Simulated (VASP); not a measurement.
# Adsorption sites of NO on Au(111), part 2 of 7

Where does NO sit on Au(111), and how strongly does it bind?

VASP 6.6.1, plane waves and PAW; the level of theory is named at each step.

So far. Step 3 (The bulk reference, job self-consistent run, k-mesh …): The run ends at a pressure of 0.17 GPa.

### Step 4. Surface relaxation

Level of this step: RPBE; plane waves and PAW (Au) (VASP).

System of this step: Au(111). The cell holds 12 atoms: 12 Au. Its edges and angles: a = 5.935 Å, b = 5.935 Å, c = 19.846 Å, α = 90.0°, β = 90.0°, γ = 60.0°. It derives from Au. 3 layers of fcc Au, cut at this functional's lattice. Vacuum lies along c.

The free atoms relax, while those held by selective dynamics keep their cut positions.

File INCAR:

```
SYSTEM = Au
PREC = Normal
ENCUT = 440
EDIFF = 1E-05
NELM = 120
ISMEAR = 1
SIGMA = 0.15
LREAL = .FALSE.
ALGO = Fast
GGA = RP
NBANDS = 81
LASPH = .TRUE.
LORBIT = 11
LWAVE = .FALSE.
LCHARG = .FALSE.
KPAR = 4
IBRION = 2
NSW = 40
ISIF = 2
EDIFFG = -0.03
POTIM = 0.4
MAXMIX = 40
IDIPOL = 3
LDIPOL = .TRUE.
DIPOL = 0.5 0.5 0.5
```

File POSCAR:

```
Au
1.0
    5.9349673561      0.0000000000      0.0000000000
    2.9674836780      5.1398325010      0.0000000000
    0.0000000000      0.0000000000     19.8458805542
Au
12
Selective dynamics
Direct
    0.1666666700      0.1666666700      0.3779121800  F F F
    0.6666666700      0.1666666700      0.3779121800  F F F
    0.1666666700      0.6666666700      0.3779121800  F F F
    0.6666666700      0.6666666700      0.3779121800  F F F
    0.8333333300      0.3333333300      0.5000000000  T T T
    0.3333333300      0.3333333300      0.5000000000  T T T
    0.8333333300      0.8333333300      0.5000000000  T T T
    0.3333333300      0.8333333300      0.5000000000  T T T
    0.0000000000      0.0000000000      0.6220878200  T T T
    0.5000000000      0.0000000000      0.6220878200  T T T
    0.0000000000      0.5000000000      0.6220878200  T T T
    0.5000000000      0.5000000000      0.6220878200  T T T
```

File KPOINTS:

```
Automatic mesh
0
Gamma
6 6 1
0 0 0
```

PAW data sets: Au (PBE family, release 64).

Run with:

```sh
$ mpirun -np 4 vasp_std
```

Output:

```text
[banner, memory and clock lines left out]
running    4 mpi-ranks, on    1 nodes
 distrk:  each k-point on    1 cores,    4 groups
 distr:  one band on    1 cores,    1 groups

 POSCAR found type information on POSCAR Au
 POSCAR found :  1 types and      12 ions
 [... a notice as in an earlier step ...]

 LDA part: xc-table for (Slater+PW92), standard interpolation
 POSCAR, INCAR and KPOINTS ok, starting setup
 FFT: planning ... GRIDC
 FFT: planning ... GRID_SOFT
 FFT: planning ... GRID
 WAVECAR not read
 entering main loop
       N       E                     dE             d eps       ncg     rms          rms(c)
DAV:   1     0.825263462180E+03    0.82526E+03   -0.52745E+04  1134   0.121E+03
DAV:   2     0.190566994058E+02   -0.80621E+03   -0.74502E+03  1339   0.259E+02
DAV:   3    -0.306433618801E+02   -0.49700E+02   -0.47901E+02  1281   0.588E+01
DAV:   4    -0.318162587968E+02   -0.11729E+01   -0.11655E+01  1384   0.923E+00
DAV:   5    -0.318475978878E+02   -0.31339E-01   -0.31277E-01  1297   0.149E+00    0.205E+01
RMM:   6    -0.296153514973E+02    0.22322E+01   -0.62011E+00  1139   0.941E+00    0.148E+01
RMM:   7    -0.295665150318E+02    0.48836E-01   -0.14694E+00  1139   0.395E+00    0.657E+00
RMM:   8    -0.295533377072E+02    0.13177E-01   -0.27814E-01  1139   0.186E+00    0.873E-01
RMM:   9    -0.295475510601E+02    0.57866E-02   -0.25258E-02  1156   0.503E-01    0.223E-01
RMM:  10    -0.295487627494E+02   -0.12117E-02   -0.73664E-03  1165   0.212E-01    0.171E-01
RMM:  11    -0.295492229114E+02   -0.46016E-03   -0.12557E-03  1162   0.109E-01    0.445E-02
RMM:  12    -0.295494918156E+02   -0.26890E-03   -0.38727E-04  1209   0.499E-02    0.426E-02
RMM:  13    -0.295495951511E+02   -0.10334E-03   -0.84931E-05   939   0.247E-02    0.120E-02
RMM:  14    -0.295496665207E+02   -0.71370E-04   -0.30615E-05   728   0.137E-02    0.516E-03
RMM:  15    -0.295497221154E+02   -0.55595E-04   -0.14775E-05   696   0.803E-03    0.389E-03
RMM:  16    -0.295497299766E+02   -0.78613E-05   -0.26474E-06   617   0.454E-03
   1 F= -.29549730E+02 E0= -.29545031E+02  d E =-.295497E+02
 curvature:   0.00 expect dE= 0.000E+00 dE for cont linesearch  0.000E+00
 trial: gam= 0.00000 g(F)=  0.225E-02 g(S)=  0.000E+00 ort = 0.000E+00 (trialstep = 0.100E+01)
 search vector abs. value=  0.225E-02
 bond charge predicted
       N       E                     dE             d eps       ncg     rms          rms(c)
DAV:   1    -0.295513652367E+02   -0.16431E-02   -0.56820E-01  1180   0.216E+00    0.768E-02
RMM:   2    -0.295517764595E+02   -0.41122E-03   -0.47400E-03  1139   0.310E-01    0.513E-02
RMM:   3    -0.295518586848E+02   -0.82225E-04   -0.79914E-04  1158   0.126E-01    0.304E-02
RMM:   4    -0.295518742056E+02   -0.15521E-04   -0.15256E-04  1128   0.529E-02    0.174E-02
RMM:   5    -0.295518767202E+02   -0.25146E-05   -0.41021E-05   893   0.277E-02
   2 F= -.29551877E+02 E0= -.29547467E+02  d E =-.214674E-02
[...]
3 F= -.29556980E+02 E0= -.29553345E+02  d E =-.725005E-02
[...]
4 F= -.29561862E+02 E0= -.29559592E+02  d E =-.121317E-01
[...]
5 F= -.29564843E+02 E0= -.29562798E+02  d E =-.298130E-02
[...]
6 F= -.29571974E+02 E0= -.29570578E+02  d E =-.101123E-01
 curvature:  -5.93 expect dE=-0.512E-02 dE for cont linesearch -0.341E-02
 ZBRENT: increasing intervall
 opt :  10.4428  next Energy=   -29.578822 (dE=-0.170E-01)
 bond charge predicted
       N       E                     dE             d eps       ncg     rms          rms(c)
DAV:   1    -0.295292918894E+02    0.42677E-01   -0.59409E+01  1134   0.225E+01    0.557E-01
RMM:   2    -0.295700655810E+02   -0.40774E-01   -0.38651E-01  1140   0.304E+00    0.167E-01
RMM:   3    -0.295771235010E+02   -0.70579E-02   -0.71532E-02  1165   0.119E+00    0.773E-02
RMM:   4    -0.295788184067E+02   -0.16949E-02   -0.16765E-02  1280   0.486E-01    0.645E-02
RMM:   5    -0.295792246278E+02   -0.40622E-03   -0.40451E-03  1314   0.202E-01    0.918E-02
RMM:   6    -0.295792202246E+02    0.44032E-05   -0.37265E-04   934   0.568E-02    0.792E-02
RMM:   7    -0.295791839377E+02    0.36287E-04   -0.12237E-04   960   0.367E-02    0.651E-02
RMM:   8    -0.295791900291E+02   -0.60914E-05   -0.33324E-05   783   0.160E-02
   7 F= -.29579190E+02 E0= -.29578535E+02  d E =-.173283E-01
 curvature: -11.92 expect dE=-0.149E-02 dE for cont linesearch -0.464E-03
 trial: gam= 0.00000 g(F)=  0.125E-03 g(S)=  0.000E+00 ort = 0.484E-03 (trialstep = 0.292E+01)
 search vector abs. value=  0.125E-03
 reached required accuracy - stopping structural energy minimisation
```

Elapsed: 2.6 min, on 4 MPI ranks of Intel Xeon 6975P-C (Granite Rapids), shared host; peak memory 1.8 GiB; 11 min of CPU time.

Parts of OUTCAR (step 4):

```text
  LATTYP: Found a hexagonal cell.
 ALAT       =     5.9349673561
 C/A-ratio  =     3.3438904317

 Subroutine GETGRP returns: Found 12 space group operations
 (whereof  6 operations were pure point group operations)

The static configuration has the point symmetry C_3v.
 The point group associated with its full space group is D_3d.

 Found      7 irreducible k-points:

   k-points           NKPTS =      7   k-points in BZ     NKDIM =      7   number of bands    NBANDS=     81

   dimension x,y,z NGX =    30 NGY =   30 NGZ =  108
   dimension x,y,z NGXF=    60 NGYF=   60 NGZF=  216

   ENCUT  =  440.0 eV  32.34 Ry    5.69 a.u.  10.15 10.15 33.94*2*pi/ulx,y,z

   NELECT =     132.0000    total number of electrons

 dipolmoment           0.000000      0.000000     -0.001153 electrons x Angstroem

 E-fermi :  -0.2923

 k-point     1 :       0.0000    0.0000    0.0000
  band No.  band energies     occupation
    ...
     59      -1.7647      2.00000
     60      -1.7464      2.00000
     61      -1.7464      2.00000
     62      -1.7464      2.00000
     63      -1.6661      2.00000
     64       0.2333     -0.00001
     65       0.2333     -0.00001
     66       0.2333     -0.00001
     67       0.3919     -0.00000
     68       0.9913     -0.00000
    ...

 k-point     2 :       0.1667   -0.0000    0.0000
  band No.  band energies     occupation
    ...
     61      -1.9349      2.00000
     62      -1.9101      2.00000
     63      -1.3790      2.00000
     64      -1.3746      2.00000
     65      -0.3842      1.85128
     66      -0.0796     -0.06221
     67      -0.0796     -0.06221
     68       0.8456     -0.00000
     69       0.9114     -0.00000
     70       0.9114     -0.00000
    ...

  Total      -11.7664336    -11.7664336      0.5336959      0.0000000      0.0000000      0.0000000
  in kB      -31.1399390    -31.1399390      1.4124295      0.0000000      0.0000000      0.0000000
  external PRESSURE =     -20.2891495 kB  Pullay stress =       0.0000000 kB

  energy-cutoff  :      440.00
  volume of cell :      605.39
      direct lattice vectors                 reciprocal lattice vectors
     5.934967356  0.000000000  0.000000000     0.168492923 -0.097279435  0.000000000
     2.967483678  5.139832501  0.000000000     0.000000000  0.194558869  0.000000000
     0.000000000  0.000000000 19.845880554     0.000000000  0.000000000  0.050388291

 POSITION                                       TOTAL-FORCE (eV/Angst)
 -----------------------------------------------------------------------------------
      1.48374      0.85664      7.50000        -0.000000      0.000000     -0.020765
      4.45123      0.85664      7.50000        -0.000000      0.000000     -0.020765
      2.96748      3.42656      7.50000         0.000000     -0.000000     -0.020765
      5.93497      3.42656      7.50000        -0.000000     -0.000000     -0.020765
      5.93497      1.71328      9.97640         0.000000     -0.000000     -0.006825
      2.96748      1.71328      9.97640         0.000000      0.000000     -0.006825
      7.41871      4.28319      9.97640         0.000000     -0.000000     -0.006825
      4.45123      4.28319      9.97640         0.000000      0.000000     -0.006825
      0.00000      0.00000     12.45146        -0.000000     -0.000000      0.027591
      2.96748      0.00000     12.45146        -0.000000     -0.000000      0.027591
      1.48374      2.56992     12.45146        -0.000000     -0.000000      0.027591
      4.45123      2.56992     12.45146        -0.000000     -0.000000      0.027591
 -----------------------------------------------------------------------------------
    total drift:                               -0.000002     -0.000001      0.022846

  FREE ENERGIE OF THE ION-ELECTRON SYSTEM (eV)
  ---------------------------------------------------
  free  energy   TOTEN  =       -29.5791900291 eV

  energy  without entropy=      -29.5772246138  energy(sigma->0) =      -29.57853489

 vacuum level on the upper side and lower side of the slab         4.853         4.876

 total charge
# of ion       s       p       d       tot
------------------------------------------
    1        0.537   0.217   8.769   9.524
    2        0.537   0.217   8.769   9.524
    3        0.537   0.217   8.769   9.524
    4        0.537   0.217   8.769   9.524
    5        0.501   0.259   8.788   9.548
    6        0.501   0.259   8.788   9.548
    7        0.501   0.259   8.788   9.548
    8        0.501   0.259   8.788   9.548
    9        0.537   0.218   8.769   9.524
   10        0.537   0.218   8.769   9.524
   11        0.537   0.218   8.769   9.524
   12        0.537   0.218   8.769   9.524
--------------------------------------------------
tot          6.303   2.776 105.306 114.385

[... 1 part as in an earlier step ...]

[... 7 further parts left out ...]
```

The run keeps the 6 symmetry operations of its start, so it cannot find a distortion of lower symmetry.

The steps of the relaxation:

```csv
step,energy less that of the first step (eV),largest force (eV/Å)
1,0.0000,0.1206
2,-0.0021,0.0984
3,-0.0072,0.0709
4,-0.0121,0.1326
5,-0.0151,0.1162
6,-0.0222,0.0730
7,-0.0295,0.0276
```

The atoms that moved most (Å):

```csv
atom,dx,dy,dz,length
Au12,0.000,0.000,0.106,0.106
Au11,0.000,0.000,0.106,0.106
Au10,0.000,0.000,0.106,0.106
Au9,0.000,0.000,0.106,0.106
Au8,0.000,0.000,0.053,0.053
Au7,0.000,0.000,0.053,0.053
Au6,0.000,0.000,0.053,0.053
Au5,0.000,0.000,0.053,0.053
```

The relaxed structure:

```xyz
12
Lattice="5.9350 0.0000 0.0000 2.9675 5.1398 0.0000 0.0000 0.0000 19.8459" Properties=species:S:1:pos:R:3
Au    1.4837    0.8566    7.5000
Au    4.4512    0.8566    7.5000
Au    2.9675    3.4266    7.5000
Au    5.9350    3.4266    7.5000
Au    5.9350    1.7133    9.9764
Au    2.9675    1.7133    9.9764
Au    7.4187    4.2832    9.9764
Au    4.4512    4.2832    9.9764
Au    0.0000    0.0000   12.4515
Au    2.9675    0.0000   12.4515
Au    1.4837    2.5699   12.4515
Au    4.4512    2.5699   12.4515
```

Numbers from this step:

```yaml
electronic_cycles: 58
electrons: 132
free_energy_toten: -29.58 eV
energy_at_zero_smearing: -29.58 eV
fermi_energy: -0.2923 eV
dipole_moment: 0, 0, -0.001153 e·Å
```

The run ended after 7 ionic steps, 0.029 eV below its first step, once the forces on the free atoms met EDIFFG = -0.03.

[end of part 2 of 7]

[Lines on the potential files, build, host, timing and source positions are cut from VASP's logs without a mark.]

[Logs are printed without paths, hosts, clocks, repeated set-up lines and the standing remarks that a program may print on its own settings, such as how far it seeks lower states.]

[Hosts, paths, dates, database ids (printed as entryN), source tags and the programs' standing remarks are cut or masked in the printed files.]

[Runs that stopped without an error message from VASP are left out.]

[In band tables of VASP the shares of atoms and orbitals are scaled to a sum of 1 inside the atoms' spheres.]
